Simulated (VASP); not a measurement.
All values below come from PBE GGA, VASP's PBE PAW potentials (set 64) (plane waves; VASP).

VASP ran on this input.

File KPOINTS:
```
Automatic
0
Gamma
  14 14 2
0 0 0
```

**INCAR**
```
LREAL=Auto   ! projection in real space or not
LASPH=T   ! aspherical one-centre terms
GGA=PE   ! PBE
PREC=Normal
EDIFF=1E-6
ISMEAR=1   ! Methfessel-Paxton
LWAVE=F
SIGMA=0.1   ! width (eV)
ALGO=Normal   ! blocked Davidson
NELM=100
LORBIT=11
LVHAR=T
LCHARG=F
NELMIN=4
ENCUT=400   ! plane-wave cut-off (eV)
SYMPREC=1E-4
SYSTEM=Al, (111) planes slid
```

**POSCAR**
```
Al, (111) planes slid
2.8637820
  1.0000000000   0.0000000000   0.0000000000
 -0.5000000000   0.8660254167   0.0000000000
  0.3749999127   0.2165063542   7.3484703095
Al
9
Cart
  0.5000000000   0.8660254167   0.0007348470
  0.4999996153   0.2886754998   0.8172307316
 -0.0000002694   0.5773501335   1.6337266162
  0.4999993459   0.8660256332   2.4502225007
  0.4999994612   0.2886748502   3.2667183853
  0.0000004515   0.5773505665   4.0832216183
  0.5000005668   0.8660252002   4.8997175029
  0.5000001821   0.2886752833   5.7162133874
  1.0000002974   0.5773499170   6.5327092720
```

POTCAR, in this order: Al (PBE.64 set). Program: vasp_std. Read from the step before: WAVECAR.

Output of the run:

**OUTCAR**
```
 ion  position               nearest neighbor table
   1  1.000  1.000  0.000-   9 2.77   9 2.77   2 2.86   2 2.86   2 2.86   9 3.12
   2  0.611  0.306  0.111-   1 2.86   3 2.86   1 2.86   3 2.86   3 2.86   1 2.86
   3  0.222  0.611  0.222-   4 2.86   2 2.86   2 2.86   4 2.86   2 2.86   4 2.86
   4  0.833  0.917  0.333-   3 2.86   5 2.86   5 2.86   3 2.86   5 2.86   3 2.86
   5  0.444  0.222  0.445-   4 2.86   4 2.86   4 2.86   6 2.86   6 2.86   6 2.86
   6  0.056  0.528  0.556-   7 2.86   7 2.86   7 2.86   5 2.86   5 2.86   5 2.86
   7  0.667  0.833  0.667-   8 2.86   6 2.86   6 2.86   8 2.86   6 2.86   8 2.86
   8  0.278  0.139  0.778-   7 2.86   9 2.86   9 2.86   7 2.86   9 2.86   7 2.86
   9  0.889  0.444  0.889-   1 2.77   1 2.77   8 2.86   8 2.86   8 2.86   1 3.12
  LATTYP: Found a base centered monoclinic cell.
 ALAT       =     4.9602159444
 B/A-ratio  =     0.5773502735
 C/A-ratio  =     4.2500006047
 COS(beta)  =    -0.0588235108
 Subroutine PRICEL returns:
 Original cell was already a primitive cell.
 Subroutine GETGRP returns: Found  4 space group operations
The static configuration has the point symmetry C_1h.
 The point group associated with its full space group is C_2h.
The dynamic configuration has the point symmetry C_1h.
 Subroutine INISYM returns: Found  4 space group operations
 Subroutine IBZKPT returns following result:
 Found    114 irreducible k-points:

 Following reciprocal coordinates:
            Coordinates               Weight
  0.000000  0.000000  0.000000      1.000000
  0.071429 -0.000000 -0.000000      2.000000
  0.142857  0.000000  0.000000      2.000000
  0.214286 -0.000000  0.000000      2.000000
  0.285714 -0.000000  0.000000      2.000000
  0.357143 -0.000000  0.000000      2.000000
  0.428571 -0.000000  0.000000      2.000000
  0.500000 -0.000000 -0.000000      1.000000
  0.000000  0.071429  0.000000      4.000000
  0.071429  0.071429  0.000000      4.000000
  0.142857  0.071429  0.000000      4.000000
  0.214286  0.071429  0.000000      4.000000
  0.285714  0.071429  0.000000      4.000000
  0.357143  0.071429  0.000000      4.000000
  0.428571  0.071429  0.000000      4.000000
  0.000000  0.142857  0.000000      4.000000
  0.071429  0.142857  0.000000      4.000000
  0.142857  0.142857  0.000000      4.000000
  0.214286  0.142857  0.000000      4.000000
  0.285714  0.142857  0.000000      4.000000
  0.357143  0.142857  0.000000      4.000000
  0.428571  0.142857  0.000000      2.000000
 -0.071429  0.142857  0.000000      2.000000
  0.000000  0.214286  0.000000      4.000000
  0.071429  0.214286  0.000000      4.000000
  0.142857  0.214286  0.000000      4.000000
  0.214286  0.214286 -0.000000      4.000000
  0.285714  0.214286  0.000000      4.000000
  0.357143  0.214286  0.000000      4.000000
 -0.142857  0.214286  0.000000      4.000000
  0.000000  0.285714  0.000000      4.000000
  0.071429  0.285714  0.000000      4.000000
  0.142857  0.285714  0.000000      4.000000
  0.214286  0.285714  0.000000      4.000000
  0.285714  0.285714  0.000000      4.000000
  0.357143  0.285714  0.000000      2.000000
 -0.214286  0.285714  0.000000      4.000000
 -0.142857  0.285714  0.000000      2.000000
  0.000000  0.357143  0.000000      4.000000
  0.071429  0.357143  0.000000      4.000000
   k-points           NKPTS =    114   k-points in BZ     NKDIM =    114   number of bands    NBANDS=     18
   number of dos      NEDOS =    301   number of ions     NIONS =      9
   total plane-waves  NPLWV =  21168
   dimension x,y,z NGX =    14 NGY =   14 NGZ =  108
   dimension x,y,z NGXF=    28 NGYF=   28 NGZF=  216
   ions per type =               9
   PREC   = normal    normal or accurate (medium, high low for compatibility)
   ISTART =      1    job   : 0-new  1-cont  2-samecut
...
```

File OSZICAR:
```
       N       E                     dE             d eps       ncg     rms          rms(c)
DAV:   1    -0.336134748617E+02   -0.33613E+02   -0.18514E-04  4318   0.527E-02    0.122E-02
DAV:   2    -0.336139298157E+02   -0.45495E-03   -0.46888E-03  4530   0.274E-01    0.537E-02
DAV:   3    -0.336134478848E+02    0.48193E-03   -0.31810E-03  4766   0.230E-01    0.158E-03
DAV:   4    -0.336134508546E+02   -0.29698E-05   -0.34084E-05  4370   0.194E-02    0.157E-03
DAV:   5    -0.336134511233E+02   -0.26869E-06   -0.30126E-06  3552   0.446E-03
   1 F= -.33613451E+02 E0= -.33613632E+02  d E =0.542260E-03
```

**OUTCAR**
```
------------------------ aborting loop because EDIFF is reached ----------------------------------------
  FORCE on cell =-STRESS in cart. coord.  units (eV):
  Direction    XX          YY          ZZ          XY          YZ          ZX
  --------------------------------------------------------------------------------------
  Total       -0.7354911     -0.2993890     -0.3164544     -0.3776754      0.2065249      0.3577116
  in kB       -7.8838897     -3.2092167     -3.3921437     -4.0483857      2.2137859      3.8343893
  external PRESSURE =      -4.8284167 kB  Pullay stress =       0.0000000 kB
  volume of cell :      149.47
      direct lattice vectors                 reciprocal lattice vectors
     2.863782000  0.000000000  0.000000000     0.349188590  0.201604124 -0.023759267
    -1.431891000  2.480108000  0.000000000     0.000000000  0.403208247 -0.011879635
     1.073918000  0.620027000 21.044417000     0.000000000  0.000000000  0.047518541
 POSITION                                       TOTAL-FORCE (eV/Angst)
 -----------------------------------------------------------------------------------
      1.43189      2.48011      0.00210         0.068059      0.039294      0.135065
      1.43189      0.82670      2.34037        -0.016371     -0.009452      0.042625
     -0.00000      1.65340      4.67864         0.005526      0.003191     -0.021297
      1.43189      2.48011      7.01690         0.001173      0.000677      0.009447
      1.43189      0.82670      9.35517        -0.000000     -0.000000      0.000000
      0.00000      1.65341     11.69346        -0.001173     -0.000677     -0.009447
      1.43189      2.48011     14.03172        -0.005526     -0.003191      0.021297
      1.43189      0.82670     16.36999         0.016371      0.009452     -0.042625
      2.86378      1.65340     18.70826        -0.068059     -0.039294     -0.135065
 -----------------------------------------------------------------------------------
    total drift:                                0.000008      0.000002     -0.000005
  FREE ENERGIE OF THE ION-ELECTRON SYSTEM (eV)
  ---------------------------------------------------
  free  energy   TOTEN  =       -33.6134511233 eV

  energy  without entropy=      -33.6139933828  energy(sigma->0) =      -33.61363188

 total charge

# of ion       s       p       d       tot
------------------------------------------
    1        0.435   0.335   0.000   0.770
    2        0.430   0.335   0.000   0.764
    3        0.427   0.339   0.000   0.766
    4        0.428   0.337   0.000   0.765
    5        0.428   0.337   0.000   0.765
    6        0.428   0.337   0.000   0.765
    7        0.427   0.339   0.000   0.766
    8        0.430   0.335   0.000   0.764
    9        0.435   0.335   0.000   0.770
--------------------------------------------------
tot          3.868   3.028   0.000   6.896
```
(Selected blocks of OUTCAR.)

OUTCAR:
```
 val. band max:        7.8923856534   @ k =   0.4286   0.1429   0.5000

 cond. band min:       7.9014724114   @ k =   0.3571   0.2143   0.5000


 Fermi energy:         7.9008602709

 k-point     1 :       0.0000    0.0000    0.0000
  band No.  band energies     occupation
      1      -3.1580      2.00000
      2      -2.8270      2.00000
      3      -2.8210      2.00000
      4      -1.8286      2.00000
      5      -1.8252      2.00000
      6      -0.1805      2.00000
      7      -0.1799      2.00000
      8       2.0935      2.00000
      9       2.0937      2.00000
     10       4.9781      2.00000
     11       4.9798      2.00000
     12       8.4231     -0.00000
     13       8.4268     -0.00000
     14      12.3877      0.00000
     15      12.3982      0.00000
     16      16.7317      0.00000
     17      16.7802      0.00000
     18      18.5667      0.00000

 k-point     2 :       0.0714   -0.0000   -0.0000
  band No.  band energies     occupation
      1      -3.0348      2.00000
      2      -2.7251      2.00000
      3      -2.6771      2.00000
      4      -1.7522      2.00000
      5      -1.6575      2.00000
      6      -0.1298      2.00000
      7       0.0106      2.00000
      8       2.1200      2.00000
      9       2.3041      2.00000
     10       4.9817      2.00000
     11       5.2077      2.00000
     12       8.4021     -0.00000
     13       8.6667     -0.00000
     14      12.3389      0.00000
     15      12.6284      0.00000
     16      16.3292      0.00000
     17      16.4879      0.00000
     18      16.7036      0.00000

 k-point     3 :       0.1429    0.0000    0.0000
  band No.  band energies     occupation
      1      -2.6660      2.00000
      2      -2.3808      2.00000
      3      -2.2855      2.00000
      4      -1.4339      2.00000
      5      -1.2450      2.00000
      6       0.1615      2.00000
      7       0.4415      2.00000
      8       2.3831      2.00000
      9       2.7494      2.00000
...
```

The cell is a supercell, built from Al (fcc). VASP warned that the highest band is occupied, so more bands are needed.
